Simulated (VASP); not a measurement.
# FeI2 (C2/m) in VASP: single point with LDA+U

Aim: the single point of FeI2 with LDA+U.

All numbers are computed with VASP 6.6.1; they aren't measurements. Logs are shortened: lines on timing, memory, paths and dates and some standing lists are left out, and cuts for length are marked.

## (1) The cell of the first run

It takes space group C2/m (No. 12, monoclinic). Conventional cell: a = 6.952 Å, b = 3.956 Å, c = 6.451 Å, α = 90.00°, β = 90.12°, γ = 90.00°. Within 3.7 Å of Fe (site symmetry 2/m) lie 6 I at 2.81 to 2.83 Å. Within 3.7 Å of I (site symmetry m) lie 3 Fe at 2.81 to 2.83 Å.

## (2) Single point, LDA+U, collinear spin, ferromagnetic start

INCAR reads:

```
SYSTEM = FeI2
PREC     = Accurate       ! precision mode
ENCUT    = 520            ! plane-wave cutoff, eV
EDIFF    = 1E-6           ! SCF threshold, eV
ISMEAR   = -1             ! smearing method
SIGMA    = 0.06           ! smearing width, eV
LREAL    = .FALSE.        ! projectors in reciprocal space
LASPH    = .TRUE.         ! aspherical terms in the spheres
NELM     = 150            ! most SCF steps
ALGO     = Normal         ! electronic algorithm
ISIF     = 2              ! what is computed and relaxed
LWAVE    = .FALSE.        ! write WAVECAR
LCHARG   = .FALSE.        ! write CHGCAR
ISPIN    = 2              ! spin polarisation
MAGMOM   = 4 0 0          ! initial moments
LORBIT   = 11             ! projections on sites
LMAXMIX  = 4              ! l up to which the mixer works
LDAU     = .TRUE.         ! DFT+U
LDAUTYPE = 2            
LDAUL    = 2 -1           ! shell
LDAUU    = 1.49 0         ! U, eV
LDAUJ    = 0 0          
LDAUPRINT= 1            
GGA      = CA             ! functional
NBANDS   = 22             ! bands
```

KPOINTS reads:

```
regular mesh
0
G
  7 7 4
  0 0 0
```

POSCAR reads:

```
FeI2
1.0
    3.9563864640      0.0000000000      0.0000000000
   -1.9781932320      3.4758085670      0.0036519290
    0.0000000000      0.0069578840      6.4509157110
Fe I
1 2
Direct
    0.0000000000      0.0000000000      0.0000000000
    0.3326305200      0.6652610400      0.2513276460
    0.6673694800      0.3347389600      0.7486723540
```

Potentials or basis: VASP PAW LDA potentials, release 64 (Fe, I).

Run with:

```sh
> cat potpaw_LDA.64/Fe/POTCAR potpaw_LDA.64/I/POTCAR > POTCAR
> mpirun -np 1 vasp_std > vasp.out
```

OUTCAR:

```text
SYSTEM = FeI2
   PREC = Accurate
   ENCUT = 520
   EDIFF = 1E-6
   ISMEAR = -1
   LREAL = .FALSE.
   LASPH = .TRUE.
   NELM = 150
   ISIF = 2
   ISPIN = 2
   LORBIT = 11
   GGA = CA

 ion  position               nearest neighbor table
   1  0.000  0.000  0.000-   3 2.81   2 2.81   3 2.81   2 2.81   3 2.83   2 2.83
   2  0.333  0.665  0.251-   1 2.81   1 2.81   1 2.83
   3  0.667  0.335  0.749-   1 2.81   1 2.81   1 2.83

  LATTYP: Found a base centered monoclinic cell.
 ALAT       =     6.9516209710
 B/A-ratio  =     0.5691314990
 C/A-ratio  =     0.9279734166
 COS(beta)  =    -0.0021292565

  Lattice vectors:

 A1 = (  -1.9781932320,  -3.4758085670,  -0.0036519290)
 A2 = (   1.9781932320,  -3.4758085670,  -0.0036519290)
 A3 = (   0.0000000000,   0.0069578840,   6.4509157110)

Analysis of symmetry for initial positions (statically):
=====================================================================
 Subroutine PRICEL returns:
 Original cell was already a primitive cell.

 Routine SETGRP: Setting up the symmetry group for a
 base centered monoclinic supercell.

 Subroutine GETGRP returns: Found  4 space group operations
 (whereof  4 operations were pure point group operations)
 out of a pool of  4 trial point group operations.

The static configuration has the point symmetry C_2h.

Analysis of symmetry for dynamics (positions and initial velocities):
=====================================================================
 Subroutine PRICEL returns:
 Original cell was already a primitive cell.

 Routine SETGRP: Setting up the symmetry group for a
 base centered monoclinic supercell.

 Subroutine GETGRP returns: Found  4 space group operations
 (whereof  4 operations were pure point group operations)
 out of a pool of  4 trial point group operations.

The dynamic configuration has the point symmetry C_2h.

Analysis of structural, dynamic, and magnetic symmetry:
=====================================================================
 Subroutine PRICEL returns:
[... 176 lines left out ...]
  o =  0.1797  v =  0.0000  0.0000  0.0000  0.0000  0.0000 -0.0000 -0.5694 -0.0040  0.0000  0.8221      0.0000  0.0000  0.0000  0.0000  0.0000  0.0000  0.0000  0.0000  0.0000  0.0000
  o =  0.1837  v =  0.0000  0.0000  0.0000  0.0000  0.0000 -0.8396  0.0000  0.0000  0.5431 -0.0000      0.0000  0.0000  0.0000  0.0000  0.0000  0.0000  0.0000  0.0000  0.0000  0.0000
  o =  0.4497  v =  0.0000  0.0000  0.0000  0.0000  0.0000 -0.5431  0.0000  0.0000 -0.8396  0.0000      0.0000  0.0000  0.0000  0.0000  0.0000  0.0000  0.0000  0.0000  0.0000  0.0000
  o =  0.4642  v =  0.0000  0.0000  0.0000  0.0000  0.0000  0.0000  0.8219  0.0195  0.0000  0.5693      0.0000  0.0000  0.0000  0.0000  0.0000  0.0000  0.0000  0.0000  0.0000  0.0000
  o =  0.9365  v =  0.0000  0.5556  0.0964  0.0000  0.8259  0.0000  0.0000  0.0000  0.0000  0.0000      0.0000  0.0000  0.0000  0.0000  0.0000  0.0000  0.0000  0.0000  0.0000  0.0000
  o =  0.9367  v = -0.8248  0.0000  0.0000 -0.5655  0.0000  0.0000  0.0000  0.0000  0.0000  0.0000      0.0000  0.0000  0.0000  0.0000  0.0000  0.0000  0.0000  0.0000  0.0000  0.0000
  o =  0.9397  v =  0.0000 -0.0511  0.9953  0.0000 -0.0819  0.0000  0.0000  0.0000  0.0000  0.0000      0.0000  0.0000  0.0000  0.0000  0.0000  0.0000  0.0000  0.0000  0.0000  0.0000
  o =  0.9657  v =  0.0000 -0.8299  0.0033  0.0000  0.5579  0.0000  0.0000  0.0000  0.0000  0.0000      0.0000  0.0000  0.0000  0.0000  0.0000  0.0000  0.0000  0.0000  0.0000  0.0000
  o =  0.9664  v = -0.5655  0.0000  0.0000  0.8248  0.0000  0.0000  0.0000  0.0000  0.0000  0.0000      0.0000  0.0000  0.0000  0.0000  0.0000  0.0000  0.0000  0.0000  0.0000  0.0000

 number of electron      22.0000003 magnetization       3.9991970

 Free energy of the ion-electron system (eV)
  ---------------------------------------------------
  ext. energy  EPLUGINS =         0.00000000
  ---------------------------------------------------
  free energy    TOTEN  =       -12.21183933 eV

  energy without entropy =      -12.17603757  energy(sigma->0) =      -12.19393845

 E-fermi :   4.5295     XC(G=0):  -9.4976

 val. band max:        4.4998366259   @ k =   0.0000   0.1429   0.2500
 cond. band min:       4.5653118214   @ k =  -0.2857   0.1429   0.5000
 fundamental gap:      0.0654751955
 Fermi energy:         4.5295065050

 spin component 1

 k-point     1 :       0.0000    0.0000    0.0000
  band No.  band energies     occupation
      1      -9.3011      1.00000
      2      -8.2681      1.00000
      3      -1.1480      1.00000
      4       0.0254      1.00000
      5       0.0450      1.00000
      6       0.9521      1.00000
[... 1193 lines left out ...]
     21      13.5666      0.00000
     22      14.3666      0.00000

 [... further k-points ...]
[... 5 lines left out ...]
  --------------------------------------------------------------------------------------
  -------------------------------------------------------------------------------------
  Total       -1.4587087     -1.7919866     -1.3016965      0.0000000     -0.0103545      0.0000000
  in kB      -26.3453343    -32.3645753    -23.5095803      0.0000000     -0.1870098      0.0000000
  external PRESSURE =     -27.4064966 kB  Pullay stress =       0.0000000 kB

 VOLUME and BASIS-vectors are now :
 -----------------------------------------------------------------------------
  energy-cutoff  :      520.00
  volume of cell :       88.71
      direct lattice vectors                 reciprocal lattice vectors
     3.956386464  0.000000000  0.000000000     0.252755895  0.143851584 -0.000155157
    -1.978193232  3.475808567  0.003651929     0.000000000  0.287703167 -0.000310313
     0.000000000  0.006957884  6.450915711     0.000000000 -0.000162872  0.155016928

 POSITION                                       TOTAL-FORCE (eV/Angst)
 -----------------------------------------------------------------------------------
      0.00000      0.00000      0.00000         0.000000      0.000000     -0.000000
      0.00000      2.31407      1.62372        -0.000000      0.007542     -0.507359
      1.97819      1.16870      4.83084         0.000000     -0.007542      0.507359
 -----------------------------------------------------------------------------------
    total drift:                                0.000000     -0.000000     -0.000000

  FREE ENERGIE OF THE ION-ELECTRON SYSTEM (eV)
  ---------------------------------------------------
  free  energy   TOTEN  =       -12.2118393269 eV

  energy  without entropy=      -12.1760375744  energy(sigma->0) =      -12.19393845

 total charge

# of ion       s       p       d       tot
------------------------------------------
    1        0.304   0.287   6.085   6.676
    2        1.518   2.756   0.028   4.301
    3        1.518   2.756   0.028   4.301
--------------------------------------------------
tot          3.340   5.799   6.140  15.279

 magnetization (x)

# of ion       s       p       d       tot
------------------------------------------
    1        0.021   0.021   3.386   3.428
    2        0.009   0.150   0.001   0.160
    3        0.009   0.150   0.001   0.160
--------------------------------------------------
tot          0.039   0.322   3.388   3.748
```

Wall time 5.8 min (1 thread of AMD EPYC 7R43 (Zen 3), shared host); peak memory 0.27 GiB.

What came out:

```
Free energy                                           : -12.2118 eV
Pressure                                              : -2.7 GPa
Largest force                                         : 0.507 eV/Å
Band gap on the k mesh                                : zero (filled and empty bands overlap)
Net moment                                            : 4.00 μB per cell
Site moments                                          : Fe +3.43; I +0.16 μB
Valence electrons inside the program's atomic spheres : Fe 6.68; I 4.30
```

Forces in eV/Å, atoms in the order of the input:
```
Fe   0.000  0.000  0.000
I    0.000  0.008 -0.507
I    0.000 -0.008  0.507
```

Eigenvalues of the final occupation matrices:
| site | spin | trace | eigenvalues |
| --- | --- | --- | --- |
| site 1 d | 1 | 4.75 | 0.94 0.94 0.94 0.97 0.97 |
| site 1 d | 2 | 1.36 | 0.08 0.18 0.18 0.45 0.46 |

Caveat: spin-orbit coupling is left out, which moves the levels of the heavy elements. The state reached can hang on the start; a lower one may exist.

The gap in the log of VASP goes by the Fermi energy; the results here count the filled bands.